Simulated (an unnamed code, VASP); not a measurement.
**H2S in two plane-wave programs**

Aim: how closely do two programs agree when they are given the same cell, functional and k mesh? The structure shown is the end of the VASP relaxation below.

Program: the unnamed code. Level of theory: plane waves, with VASP 6.6.1 beside it; single point at PBE with D3(BJ) and single point at r2SCAN with rVV10. Results are calculated unless marked as measured.

## Step 1: The starting structure

The cell holds 3 atoms: 1 S and 2 H. Cell: a = 10.000 Å, b = 12.500 Å, c = 12.000 Å, α = 90.0°, β = 90.0°, γ = 90.0°. Vacuum lies along a, b and c.

As a file:

```xyz
3
Lattice="10.0000 0.0000 0.0000 0.0000 12.5000 0.0000 0.0000 0.0000 12.0000" Properties=species:S:1:pos:R:3
S     5.0000    6.2500    6.4738
H     5.0000    7.2177    5.5333
H     5.0000    5.2823    5.5333
```

## Step 2: VASP: relaxation, PBE with D3(BJ)

This run makes the geometry at which the two programs are then compared.

Lines of VASP's logs that name or quote its potential files are left out.

INCAR reads:

```
SYSTEM = H2S
PREC = Normal
ENCUT = 400
EDIFF = 1E-05
NELM = 120
ISMEAR = 0
SIGMA = 0.01
LREAL = .FALSE.
ALGO = Normal
GGA = PE
IVDW = 12
NBANDS = 10
LORBIT = 11
LWAVE = .FALSE.
LCHARG = .FALSE.
NCORE = 4
IBRION = 2
NSW = 60
ISIF = 2
EDIFFG = -0.03
POTIM = 0.4
MAXMIX = 40
ISYM = 0
```

POSCAR reads:

```
H2S
1.0
   10.0000000000      0.0000000000      0.0000000000
    0.0000000000     12.5000000000      0.0000000000
    0.0000000000      0.0000000000     12.0000000000
S H
1 2
Direct
    0.5000000000      0.5000000000      0.5383000000
    0.5000000000      0.5779440000      0.4617000000
    0.5000000000      0.4220560000      0.4617000000
```

KPOINTS reads:

```
Automatic mesh
0
Gamma
1 1 1
0 0 0
```

PAW data sets: S and H (PBE family, release 64).

Run with:

```bash
$ mpirun -np 4 vasp_gam
```

Numbers of over 12 decimals in the logs are rounded to 6 here.

Log:

```text
[banner, memory and clock lines left out]
running    4 mpi-ranks, on    1 nodes
 distrk:  each k-point on    4 cores,    1 groups
 distr:  one band on    4 cores,    1 groups

 POSCAR found type information on POSCAR S H
 POSCAR found :  2 types and       3 ions
 LDA part: xc-table for (Slater+PW92), standard interpolation
 POSCAR, INCAR and KPOINTS ok, starting setup
 FFT: planning ... GRIDC
 FFT: planning ... GRID_SOFT
 FFT: planning ... GRID
 WAVECAR not read
 entering main loop
       N       E                     dE             d eps       ncg     rms          rms(c)
DAV:   1     0.662376728602E+02    0.66238E+02   -0.12823E+03    20   0.292E+02
DAV:   2     0.143225371109E+02   -0.51915E+02   -0.51236E+02    38   0.454E+01
DAV:   3    -0.109116512052E+02   -0.25234E+02   -0.25209E+02    30   0.555E+01
DAV:   4    -0.117393689952E+02   -0.82772E+00   -0.82769E+00    32   0.137E+01
DAV:   5    -0.117412998359E+02   -0.19308E-02   -0.19308E-02    30   0.718E-01    0.109E+01
DAV:   6    -0.113450078323E+02    0.39629E+00   -0.50919E-01    32   0.310E+00    0.614E+00
DAV:   7    -0.111878642556E+02    0.15714E+00   -0.52249E-01    30   0.320E+00    0.117E+00
DAV:   8    -0.111791244304E+02    0.87398E-02   -0.20031E-02    28   0.870E-01    0.493E-01
DAV:   9    -0.111793713483E+02   -0.24692E-03   -0.17335E-03    28   0.218E-01    0.202E-01
DAV:  10    -0.111813473662E+02   -0.19760E-02   -0.19124E-03    20   0.227E-01    0.675E-02
DAV:  11    -0.111835059280E+02   -0.21586E-02   -0.82521E-04    22   0.132E-01    0.978E-02
DAV:  12    -0.111861565787E+02   -0.26507E-02   -0.77568E-04    20   0.104E-01    0.208E-02
DAV:  13    -0.111873960116E+02   -0.12394E-02   -0.10891E-04    22   0.456E-02    0.109E-02
DAV:  14    -0.111889320171E+02   -0.15360E-02   -0.23336E-04    20   0.557E-02    0.906E-03
DAV:  15    -0.111892709766E+02   -0.33896E-03   -0.28175E-05    24   0.210E-02    0.111E-02
DAV:  16    -0.111896054512E+02   -0.33447E-03   -0.41941E-05    20   0.249E-02    0.109E-02
DAV:  17    -0.111896299283E+02   -0.24477E-04   -0.13898E-06    32   0.470E-03    0.506E-03
DAV:  18    -0.111896786676E+02   -0.48739E-04   -0.23829E-06    20   0.675E-03    0.850E-03
DAV:  19    -0.111896831326E+02   -0.44650E-05   -0.87309E-08    38   0.148E-03
   1 F= -.11211777E+02 E0= -.11211777E+02  d E =-.112118E+02
[...]
2 F= -.11212455E+02 E0= -.11212455E+02  d E =-.678064E-03
[...]
3 F= -.11215282E+02 E0= -.11215282E+02  d E =-.350496E-02
[...]
4 F= -.11215605E+02 E0= -.11215605E+02  d E =-.322509E-03
 trial-energy change:   -0.000323  1 .order   -0.000327   -0.000377   -0.000277
 step:   3.3982(harm=  3.3982)  dis= 0.00883  next Energy=   -11.215990 (dE=-0.708E-03)
 bond charge predicted
       N       E                     dE             d eps       ncg     rms          rms(c)
DAV:   1    -0.111938936191E+02   -0.38901E-03   -0.32969E-02    20   0.131E+00    0.723E-02
DAV:   2    -0.111938807947E+02    0.12824E-04   -0.62542E-04    20   0.171E-01    0.695E-03
DAV:   3    -0.111938874379E+02   -0.66432E-05   -0.24015E-05    22   0.339E-02
   5 F= -.11215985E+02 E0= -.11215985E+02  d E =-.703360E-03
 curvature:  -1.75 expect dE=-0.246E-05 dE for cont linesearch -0.888E-07
 trial: gam=-0.01673 g(F)=  0.141E-05 g(S)=  0.000E+00 ort = 0.467E-05 (trialstep = 0.140E+01)
 search vector abs. value=  0.137E-05
 reached required accuracy - stopping structural energy minimisation
```

Parts of OUTCAR (step 2):

```text
ion  position               nearest neighbor table
   1  0.500  0.500  0.538-   2 1.34   3 1.34
   2  0.500  0.578  0.462-   1 1.34
   3  0.500  0.422  0.462-   1 1.34

 Found      1 irreducible k-points:

   k-points           NKPTS =      1   k-points in BZ     NKDIM =      1   number of bands    NBANDS=     10

   dimension x,y,z NGX =    50 NGY =   64 NGZ =   60
   dimension x,y,z NGXF=   100 NGYF=  128 NGZF=  120

   ENCUT  =  400.0 eV  29.40 Ry    5.42 a.u.  16.31 20.38 19.57*2*pi/ulx,y,z

   NELECT =       8.0000    total number of electrons

 k-points in reciprocal lattice and weights: Automatic mesh
   0.00000000  0.00000000  0.00000000       1.000

 Edisp (eV)   -0.02209

 average (electrostatic) potential at core
       1 -96.1814       2 -43.0978       3 -43.0978

 E-fermi :  -6.0207

 k-point     1 :       0.0000    0.0000    0.0000
  band No.  band energies     occupation
      1     -18.3646      2.00000
      2     -10.7788      2.00000
      3      -8.9485      2.00000
      4      -6.1266      2.00000
      5      -0.8026      0.00000
      6      -0.5111      0.00000
      7       0.3862      0.00000
      8       0.6243      0.00000
      9       0.7375      0.00000
    ...

 Edisp (eV)   -0.02210

  Total      -0.11430    -0.11633    -0.12324     0.00000    -0.00001     0.00000
  in kB      -0.12209    -0.12425    -0.13163     0.00000    -0.00001     0.00000
  external pressure =       -0.13 kB  Pullay stress =        0.00 kB

  energy-cutoff  :      400.00
  volume of cell :     1500.00
      direct lattice vectors                 reciprocal lattice vectors
    10.000000000  0.000000000  0.000000000     0.100000000  0.000000000  0.000000000
     0.000000000 12.500000000  0.000000000     0.000000000  0.080000000  0.000000000
     0.000000000  0.000000000 12.000000000     0.000000000  0.000000000  0.083333333

 POSITION                                       TOTAL-FORCE (eV/Angst)
 -----------------------------------------------------------------------------------
      5.00000      6.25000      6.47382        -0.000000     -0.000007     -0.003977
      5.00000      7.21770      5.53329         0.000000     -0.002526      0.001986
      5.00000      5.28230      5.53329         0.000000      0.002533      0.001991
 -----------------------------------------------------------------------------------
    total drift:                               -0.000000     -0.000002     -0.001849

  FREE ENERGIE OF THE ION-ELECTRON SYSTEM (eV)
  ---------------------------------------------------
  free  energy   TOTEN  =       -11.2159854954 eV

  energy  without entropy=      -11.2159854954  energy(sigma->0) =      -11.21598550

 reached required accuracy - stopping structural energy minimisation

 total charge
# of ion       s       p       d       tot
------------------------------------------
    1        1.335   2.443   0.000   3.778
    2        0.561   0.035   0.000   0.596
    3        0.561   0.035   0.000   0.596
--------------------------------------------------
tot          2.457   2.513   0.000   4.970
```

## Step 3: unnamed code: single point, PBE with D3(BJ)

The unnamed code runs on its default PAW (the set named soft_2) files.

The same cell, functional, mesh and smearing now go to the unnamed code, which takes its cutoff from its data sets.

input.yaml reads:

```yaml
crystal:
  lattice:
    - [10.0, 0.0, 0.0]
    - [0.0, 12.5, 0.0]
    - [0.0, 0.0, 12.0]
  atoms:
    - { symbol: S, position: [0.5, 0.50000001, 0.5394851] }
    - { symbol: H, position: [0.5, 0.57741618, 0.46110745] }
    - { symbol: H, position: [0.5, 0.42258382, 0.46110745] }
hamiltonian:
  xc: pbe
  pseudopotentials: { kind: paw }
  dispersion: d3bj
kpoints:
  mp_grid: { grid: [1, 1, 1] }
scf:
  occupations: { method: gaussian, width: 0.01 }
  n_extra_bands: 4
output:
  forces: true
  eigenvalues: true
```

Run with:

```bash
$ dft run input.yaml --threads 4 --pin off --max-ram 9216MiB --backend cpu --events-out ev --progress --plain --runs-dir out
```

Log:

```text
scf.n_extra_bands = 4 over 4 filled bands (N_el = 8.0): the run solves 8 bands
Engine: dft, aarch64-unknown-linux-gnu
Pseudopotentials: kind: paw
Pseudopotential: S, paw, valence charge 6, recommended cutoff 420 eV (normal), S.paw
Pseudopotential: H, paw, valence charge 1, recommended cutoff 420 eV (normal), H.paw
Functional definition: PBE
  parameter kappa = 0.804
  parameter beta = 0.066725
  exchange = pbe_x(kappa = kappa, mu = beta*pi^2/3)
  correlation = pbe_c(beta = beta)
Crystal: 3 atoms, lattice volume = 1500.000 Å³
Basis set: ecut = 420 eV, 29265 PW (Γ), exchange–correlation on 144×180×162 points (8 copies of the dense FFT grid, shifted against one another)
Bands: 8, of which v1, the nominal top of the filled ones, is band 4 counted from 1 (3 counted from 0)
Symmetry: 4 space group operations
Space group: Pmm2 (ITA 25), of the structure as read, at distance tolerance 1.1e-4 Å
k-points: 1
Non-local potential: S, projectors of the file, l = 0: 2, l = 1: 2, l = 2: 2
Non-local potential: H, projectors of the file, l = 0: 2, l = 1: 1
PAW form: soft (Blöchl's): semilocal exchange-correlation on the pseudo side does not see the compensation charge
PAW one-centre angular grid: S, 110 points (default); XC on 64 Gauss nodes
PAW one-centre angular grid: H, 110 points (default); XC on 64 Gauss nodes
Initial density: superposition of atomic densities (neutral atoms: chi_scale 0, normalization atom), corrected by the library's trained network
Initial wavefunctions: pseudopotential atomic-orbital guess
Functional: x = pbe(κ = 0.804, μ = 0.219515), c = pbe(β = 0.066725)
SCF iter   1: F=—  HF=-934.109165 eV  |F-HF|=—  |Δ(HF+E_count)|=         —  Δρ=4.33e-4  dr2=3.59e-3  ethr=1.77e-3  ⟨swp⟩=9.0  Hψ=94  notcnv=0
preconditioner: auto → Resta (q_TF=auto, 1.140 Å⁻¹)  ε∞=1.1  [insulator: Δε(μ)=5.248 eV  Ē_g=8.467 eV  σ=0.010 eV  W_gap=1.00  n_scr=34 (ndim 8)  ℏωp=2.3 eV  f_vac=0.873  D(μ)=0.00/eV (n_scr^D=0)  ε∞_Penn≈1.1  vacuum switching on, ρ_ref=5.2e-3 e/Å³]
SCF iter   2: F=—  HF=-934.112533 eV  |F-HF|=—  |Δ(HF+E_count)|=   3.37e-3  Δρ=2.20e-4  dr2=9.52e-4  ethr=4.49e-5  ⟨swp⟩=3.0  Hψ=24  notcnv=0
SCF iter   3: F=—  HF=-934.115692 eV  |F-HF|=—  |Δ(HF+E_count)|=   3.16e-3  Δρ=1.34e-4  dr2=4.56e-4  ethr=1.19e-5  ⟨swp⟩=7.0  Hψ=29  notcnv=0
SCF iter   4: F=—  HF=-934.115547 eV  |F-HF|=—  |Δ(HF+E_count)|=   1.45e-4  Δρ=4.01e-5  dr2=3.21e-5  ethr=5.70e-6  ⟨swp⟩=4.0  Hψ=15  notcnv=0
SCF iter   5: F=—  HF=-934.115686 eV  |F-HF|=—  |Δ(HF+E_count)|=   1.39e-4  Δρ=1.48e-5  dr2=4.42e-6  ethr=4.02e-7  ⟨swp⟩=4.0  Hψ=20  notcnv=0
SCF iter   6: F=—  HF=-934.115687 eV  |F-HF|=—  |Δ(HF+E_count)|=   1.24e-6  Δρ=4.65e-6  dr2=5.14e-7  ethr=5.52e-8  ⟨swp⟩=3.0  Hψ=15  notcnv=0
SCF iter   7: F=-934.115687 eV  HF=-934.115688 eV  |F-HF|=1.72e-8  |Δ(HF+E_count)|=   2.29e-8  Δρ=1.11e-6  dr2=2.60e-8  ethr=1.25e-9  ⟨swp⟩=12.0  Hψ=62  notcnv=0
SCF 1 converged in 7 iterations: F = -934.115687 eV  dr2 = 2.60e-8
  greatest PAW one-centre occupation: 0.861 electrons in one spin orbital (limit 2), on the S atom at site 0 (counted from 0), in its partial waves of l = 0
SCF converged after 7 iterations
Free energy (F): -934.115687 eV
Harris-Foulkes:  -934.115688 eV  (|F-HF|=1.72e-8)
Internal energy: -934.115687 eV  (E = F + TS)
E sigma→0 (E₀):  -934.115687 eV
Fermi energy:    -3.449048 eV
--- Per-component energies (eV) ---
  E_band       = -88.317170
  E_kinetic    = 132.182546
  E_local      = -675.143663  (includes V_loc(G=0)·N_el)
  E_nonlocal   = 31.930645
  E_hartree    = 268.878601
  E_xc         = -113.728215
  E_vxc        = -108.678514  (∫ρ·V_xc dr)
  E_paw        = -601.466517  (= ΣΔE_a)
  E_vpaw       = -6.361620  (= ΣTr[D̂ρ^β])
  E_aug_tail   = -0.002388  (compensation charges beyond the density's cutoff)
  E_ewald      = 23.255401
  E_disp       = -0.022099  (pairwise vdW)
  E_smearing   = -0.000000  (= −TS)
  E_closure    = -0.000000  (closes the sum)
  Σ components = -934.115687   (vs F -934.115687, Δ=0.00e0)
--- Forces (eV/Å), atoms counted from 1 ---
  atom   1  S      0.00000000     0.00000000     0.07684753
  atom   2  H      0.00000000     0.03407077    -0.03834179
  atom   3  H      0.00000000    -0.03407077    -0.03834179
  max |Σ_I F_I| component: 1.64e-4 eV/Å
--- Band table (eV) ---
  k-point 0: bands = ["-18.3675", "-10.7777", "-8.9112", "-6.1022", "-0.7959", "-0.5046", "0.4405", "0.6240"]
```

Run time: 1.5 s. Hardware: 4 threads of Arm Neoverse V1, shared host; peak memory 0.76 GiB.

## Step 4: Differences

Known differences besides the potentials themselves: the cutoff is 420 eV in the unnamed code and 400 eV in VASP (PREC = Normal); VASP leaves aspherical gradient terms in its spheres out (LASPH is not set), the unnamed code keeps them. Total energies have different zeros and are not compared.

Compared:

| quantity | unnamed code | VASP | difference |
| --- | --- | --- | --- |
| gap on the k mesh (eV) | 5.306 | 5.324 | -0.018 |

At this near-relaxed geometry the largest component of a force difference is 81 meV/Å.

## Step 5: Other set-ups

Further runs change the set-up of one program: the unnamed code's method, potentials or start, or VASP's data sets, cutoff or form of LDA. The table gives the unnamed code less VASP for each quantity, since a change that brings one quantity closer may part another.

| run | r.m.s. force difference (meV/Å) | gap on the k mesh (eV) |
| --- | --- | --- |
| as above | 37 | -0.018 |
| unnamed code's larger PAW set (cutoff 1000 eV) | 30 | -0.014 |
| norm-conserving potentials (cutoff 980 eV) | 21 | -0.022 |

Wall times of the further runs, in the table's order: the unnamed code 6.5 s and the unnamed code 4 s, on 4 threads of Arm Neoverse V1, shared host.

(Continued in part 2 of 2.)

[Lines on the potential files, build, host, timing and source positions are cut from VASP's logs without a mark.]

[Logs are printed without paths, hosts, clocks, repeated set-up lines and the standing remarks that a program may print on its own settings, such as how far it seeks lower states.]

[Hosts, paths, dates, database ids (printed as entryN), source tags and the programs' standing remarks are cut or masked in the printed files.]
